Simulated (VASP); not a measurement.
A cell of Co (hcp) near equilibrium:

```
Co
1.0
    1.24514    -2.15665     0.00000
    1.24514     2.15665     0.00000
    0.00000     0.00000     4.02320
Co
2
Direct
  0.33333   0.66667   0.25000
  0.66667   0.33333   0.75000
```
Starting moments (μB, in the order of the record's atoms Co Co): 1.6 1.6.

All values below come from PBE GGA, VASP's PBE PAW potentials (set 64) (plane waves; VASP).

| run | ΔE (meV/atom) | σxx | σyy | σzz | largest shear component, with its sign (GPa) | largest force (eV/Å) | moment (μB) |
|---|---|---|---|---|---|---|---|
| as it is | 0.0 | -0.33 | -0.33 | -0.04 | 0.00 | 0.000 | 3.14 |
| after one change | 1.8 | -0.34 | -0.26 | 0.13 | 0.81 | 0.135 | 3.14 |
Stress is in GPa, positive when the cell is compressed.

Question: Which change was made?
(A) atom 2 (Co) moved by 0.025 Å along z
(B) biaxial strain of -0.5 % in the yz plane
(C) atom 2 (Co) moved by -0.050 Å along x
(D) atom 1 (Co) moved by -0.100 Å along z

Answer: C, atom 2 (Co) moved by -0.050 Å along x

The compound is Co in the hcp structure. The spin order is the one that the start imposed; others were not tried in this run.
